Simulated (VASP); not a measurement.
LuP in VASP 6.6.1, relaxation

INCAR

```
SIGMA = 0.02
LWAVE = .FALSE.
EDIFFG = -5E-3
NBANDS = 14
LASPH = .TRUE.
IVDW = 12
GGA = PS
IBRION = 2
NELM = 120
ENCUT = 200
EDIFF = 1E-7
LCHARG = .FALSE.
ISMEAR = -1
PREC = Accurate
ISIF = 3
LREAL = .FALSE.
NSW = 40
```

KPOINTS

```
KPOINTS created by Atomic Simulation Environment
0
Gamma
8 8 8
0 0 0
```

POSCAR

```
Lu P
 1.0000000000000000
    -0.0000000000000000    2.7660099194217267    2.7660099194217267
     2.7660099194217267    0.0000000000000000    2.7660099194217267
     2.7660099194217267    2.7660099194217267   -0.0000000000000000
 Lu  P
   1   1
Cartesian
  0.0000000000000000  0.0000000000000000 -0.0000000000000000
  2.7660099194217267  2.7660099194217267  2.7660099194217267
```

The recommended PBE PAW datasets give the neutral cell 14 valence electrons.

Command

```
mpirun -np 1 vasp_std
```

Predict the outcome of this run.

It converged. Results: relaxed cell vector lengths 3.810, 3.810, 3.810 Å; relaxed cell volume 39.11 Å³.

OSZICAR

```
N       E                     dE             d eps       ncg     rms          rms(c)
DAV:   1     0.198649815956E+02    0.19865E+02   -0.40873E+03  1284   0.753E+02
DAV:   2    -0.134664272462E+02   -0.33331E+02   -0.31709E+02  1370   0.292E+02
DAV:   3    -0.142136262189E+02   -0.74720E+00   -0.74643E+00  1244   0.275E+01
DAV:   4    -0.142171732101E+02   -0.35470E-02   -0.35457E-02  1044   0.138E+00
DAV:   5    -0.142172847621E+02   -0.11155E-03   -0.11155E-03  1248   0.240E-01    0.236E+01
DAV:   6    -0.138459873498E+02    0.37130E+00   -0.67142E-01  1340   0.886E+00    0.152E+01
DAV:   7    -0.138560605878E+02   -0.10073E-01   -0.18534E-01  1376   0.551E+00    0.325E+00
DAV:   8    -0.138485089906E+02    0.75516E-02   -0.33521E-02  1366   0.171E+00    0.199E-01
DAV:   9    -0.138485912774E+02   -0.82287E-04   -0.13466E-03  1212   0.243E-01    0.104E-01
DAV:  10    -0.138485925215E+02   -0.12441E-05   -0.46762E-05  1230   0.559E-02    0.542E-02
...
DAV:   6    -0.138626815211E+02    0.75351E-07   -0.18594E-08   514   0.238E-03
   5 F= -.14731042E+02 E0= -.14730716E+02  d E =-.216116E-05
       N       E                     dE             d eps       ncg     rms          rms(c)
DAV:   1    -0.138621581096E+02    0.52349E-03   -0.32975E-04   840   0.465E-01    0.348E-02
DAV:   2    -0.138621480234E+02    0.10086E-04   -0.17388E-05  1348   0.499E-02    0.185E-02
DAV:   3    -0.138621451573E+02    0.28662E-05   -0.78006E-06  1242   0.515E-02    0.676E-03
DAV:   4    -0.138621454530E+02   -0.29570E-06   -0.23133E-07   916   0.498E-03    0.491E-03
DAV:   5    -0.138621456804E+02   -0.22742E-06   -0.14866E-08   508   0.279E-03    0.677E-04
DAV:   6    -0.138621457162E+02   -0.35854E-07   -0.45529E-09   472   0.115E-03
   6 F= -.14731047E+02 E0= -.14730721E+02  d E =-.703959E-05
```

Standard output (part)

```
POSCAR found type information on POSCAR LuP
 POSCAR found :  2 types and       2 ions
 LDA part: xc-table for (Slater+PW92), standard interpolation
 POSCAR, INCAR and KPOINTS ok, starting setup
 WAVECAR not read
 entering main loop
 curvature:   0.00 expect dE= 0.000E+00 dE for cont linesearch  0.000E+00
 search vector abs. value=  0.296E+00
 bond charge predicted
 trial-energy change:   -0.010187  1 .order    0.002580   -0.295817    0.300977
 bond charge predicted
 curvature:  -0.25 expect dE=-0.974E-05 dE for cont linesearch -0.974E-05
 ZBRENT: interpolating
 opt :   0.5382  next Energy=   -14.731045 (dE=-0.819E-01)
 bond charge predicted
 curvature:  -0.23 expect dE=-0.663E-05 dE for cont linesearch -0.663E-05
 ZBRENT: accuracy reached
 search vector abs. value=  0.289E-04
 bond charge predicted
 bond charge predicted
 curvature:  -0.25 expect dE=-0.507E-08 dE for cont linesearch -0.507E-08
 trial: gam=-0.02571 g(F)=  0.583E-64 g(S)=  0.202E-07 ort = 0.763E-06 (trialstep = 0.824E+00)
 search vector abs. value=  0.114E-09
 reached required accuracy - stopping structural energy minimisation
```

```tsv
ionic step	ΔE (meV/atom)	volume (Å³)	largest force (eV/Å)	pressure (GPa)	electronic steps
1	0.0	42.32	0.000	-7.65	13
2	-5.1	36.43	0.000	9.05	9
3	-40.9	39.14	0.000	-0.10	9
4	-40.9	39.08	0.000	0.08	6
5	-40.9	39.13	0.000	-0.07	6
6	-40.9	39.11	0.000	0.00	6
```

On sound settings the PBEsol relaxation ends at 40.81 Å³.

Run time: the VASP run behind this (2 atoms in its input) took 20 s of wall time on one MPI rank of Intel Xeon Platinum 8488C. The host was shared, so the time is rough.
